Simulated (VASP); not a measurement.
Level of theory: PBE GGA + U (Dudarev), VASP's PBE PAW potentials (set 64) (plane waves; VASP 6.6.1).

Input for VASP

**INCAR**
```
# general
SYSTEM   = ZnSnO3
PREC     = Accurate
ENCUT    = 400   # plane-wave cut-off (eV)
LREAL    = .False.   # projection in real space or not
LASPH    = .True.

# electronic loop
EDIFF    = 1E-6   # SCF stop (eV)
NELM     = 100   # most electronic steps
ALGO     = Normal   # blocked Davidson
LMAXMIX  = 4

# smearing
ISMEAR   = -1
SIGMA    = 0.02

# functional
GGA      = PE   # PBE

# DFT+U
LDAU     = .True.
LDAUTYPE = 2
LDAUL    = 2 -1 -1
LDAUU    = 3.0 0 0
LDAUJ    = 0 0 0

# ions
ISIF     = 2   # forces and stress, cell fixed

# output
LWAVE    = .False.
LCHARG   = .False.
```

POSCAR:
```
ZnSnO3
1
    2.6754450000     1.5446690000     4.7414830000
   -2.6754450000     1.5446690000     4.7414830000
    0.0000000000    -3.0893380000     4.7414830000
Zn Sn O
2 2 6
Direct
  0.2840700000   0.2840700000   0.2840700000
  0.7840700000   0.7840700000   0.7840700000
  0.0018400000   0.0018400000   0.0018400000
  0.5018400000   0.5018400000   0.5018400000
  0.8927700000   0.2128100000   0.6071000000
  0.6071000000   0.8927700000   0.2128100000
  0.2128100000   0.6071000000   0.8927700000
  0.1071000000   0.7128100000   0.3927700000
  0.7128100000   0.3927700000   0.1071000000
  0.3927700000   0.1071000000   0.7128100000
```

**KPOINTS**
```
Automatic mesh
0
Gamma
5 5 5
0 0 0
```

POTCAR, in this order: Zn Sn_d O (PBE.64 set). Program: vasp_std.

The resulting files:

File OUTCAR:
```
 ion  position               nearest neighbor table
   1  0.284  0.284  0.284-   6 2.03   7 2.03   5 2.03   8 2.36   9 2.36  10 2.36   4 3.10   3 3.17
                             3 3.17   3 3.17
   2  0.784  0.784  0.784-  10 2.03   8 2.03   9 2.03   7 2.36   5 2.36   6 2.36   3 3.10   4 3.17
                             4 3.17   4 3.17
   3  0.002  0.002  0.002-   9 2.07   8 2.07  10 2.07   7 2.13   5 2.13   6 2.13   2 3.10   1 3.17
                             1 3.17   1 3.17
   4  0.502  0.502  0.502-   5 2.07   7 2.07   6 2.07   8 2.13   9 2.13  10 2.13   1 3.10   2 3.17
                             2 3.17   2 3.17
   5  0.893  0.213  0.607-   1 2.03   4 2.07   3 2.13   2 2.36
   6  0.607  0.893  0.213-   1 2.03   4 2.07   3 2.13   2 2.36
   7  0.213  0.607  0.893-   1 2.03   4 2.07   3 2.13   2 2.36
   8  0.107  0.713  0.393-   2 2.03   3 2.07   4 2.13   1 2.36
   9  0.713  0.393  0.107-   2 2.03   3 2.07   4 2.13   1 2.36
  10  0.393  0.107  0.713-   2 2.03   3 2.07   4 2.13   1 2.36
  LATTYP: Found a trigonal (rhomboedric) cell.
 ALAT       =     5.6591226623
 COS(alpha) =     0.5529831696
 Subroutine PRICEL returns:
 Original cell was already a primitive cell.
 Subroutine GETGRP returns: Found  6 space group operations
The static configuration has the point symmetry C_3 .
 The point group associated with its full space group is C_3v.
The dynamic configuration has the point symmetry C_3 .
 Subroutine INISYM returns: Found  6 space group operations
 Subroutine IBZKPT returns following result:
 Found     19 irreducible k-points:

 Following reciprocal coordinates:
            Coordinates               Weight
  0.000000  0.000000  0.000000      1.000000
  0.200000 -0.000000  0.000000      6.000000
  0.400000 -0.000000 -0.000000      6.000000
  0.200000  0.200000  0.000000      6.000000
  0.400000  0.200000  0.000000     12.000000
 -0.400000  0.200000  0.000000     12.000000
 -0.200000  0.200000  0.000000      6.000000
  0.400000  0.400000 -0.000000      6.000000
 -0.400000  0.400000  0.000000      6.000000
  0.200000  0.200000  0.200000      2.000000
...
```

File OSZICAR:
```
       N       E                     dE             d eps       ncg     rms          rms(c)
DAV:   1     0.107856419283E+04    0.10786E+04   -0.35808E+04  2060   0.222E+03
DAV:   2     0.139564276309E+03   -0.93900E+03   -0.90832E+03  2112   0.624E+02
DAV:   3    -0.503230951523E+02   -0.18989E+03   -0.18549E+03  2124   0.240E+02
DAV:   4    -0.631022357344E+02   -0.12779E+02   -0.12652E+02  2392   0.692E+01
DAV:   5    -0.634562540202E+02   -0.35402E+00   -0.35306E+00  2336   0.122E+01    0.203E+01
DAV:   6    -0.539902018455E+02    0.94661E+01   -0.30492E+01  3664   0.110E+02    0.100E+01
DAV:   7    -0.548204834478E+02   -0.83028E+00   -0.10293E+01  2128   0.181E+01    0.648E+00
DAV:   8    -0.547699611756E+02    0.50522E-01   -0.20285E+00  2800   0.983E+00    0.287E+00
DAV:   9    -0.546800405136E+02    0.89921E-01   -0.21625E-01  3000   0.497E+00    0.902E-01
DAV:  10    -0.546712256497E+02    0.88149E-02   -0.10324E-01  2708   0.206E+00    0.161E-01
DAV:  11    -0.546718361016E+02   -0.61045E-03   -0.58788E-03  2648   0.750E-01    0.107E-01
DAV:  12    -0.546720225775E+02   -0.18648E-03   -0.10343E-03  2604   0.479E-01    0.452E-02
DAV:  13    -0.546720332804E+02   -0.10703E-04   -0.13820E-04  2632   0.973E-02    0.303E-02
DAV:  14    -0.546720346460E+02   -0.13657E-05   -0.11834E-05  2036   0.313E-02    0.260E-02
DAV:  15    -0.546720281809E+02    0.64651E-05   -0.26590E-05  2232   0.862E-02    0.842E-03
DAV:  16    -0.546720283873E+02   -0.20634E-06   -0.54879E-06  2012   0.138E-02
   1 F= -.54672028E+02 E0= -.54672028E+02  d E =-.333959E-12
```

### OUTCAR
```
------------------------ aborting loop because EDIFF is reached ----------------------------------------
  FORCE on cell =-STRESS in cart. coord.  units (eV):
  Direction    XX          YY          ZZ          XY          YZ          ZX
  --------------------------------------------------------------------------------------
  Total       -5.3036806     -5.3036814     -4.8699973     -0.0000000      0.0000000      0.0000000
  in kB      -72.2754893    -72.2754995    -66.3655037     -0.0000000      0.0000000      0.0000000
  external PRESSURE =     -70.3054975 kB  Pullay stress =       0.0000000 kB
  volume of cell :      117.57
      direct lattice vectors                 reciprocal lattice vectors
     2.675445000  1.544669000  4.741483000     0.186884799  0.107897981  0.070301493
    -2.675445000  1.544669000  4.741483000    -0.186884799  0.107897981  0.070301493
     0.000000000 -3.089338000  4.741483000     0.000000000 -0.215795962  0.070301493
  FREE ENERGIE OF THE ION-ELECTRON SYSTEM (eV)
  ---------------------------------------------------
  free  energy   TOTEN  =       -54.6720283873 eV

  energy  without entropy=      -54.6720283873  energy(sigma->0) =      -54.67202839
```
(Selected blocks of OUTCAR.)

At this cut-off the stress carries a Pulay error, which pulls relaxed volumes low.

The structure comes from a computed database's ZnSnO3 entry; how it stands against other phases isn't given here. The cell was not relaxed at this level. The run is one of a series of settings (LDAU = .TRUE., LDAUJ = 0 0 0, LDAUL = 2 -1 -1, LDAUTYPE = 2, LDAUU = 3.0 0 0 against the base run), some of them coarse on purpose.
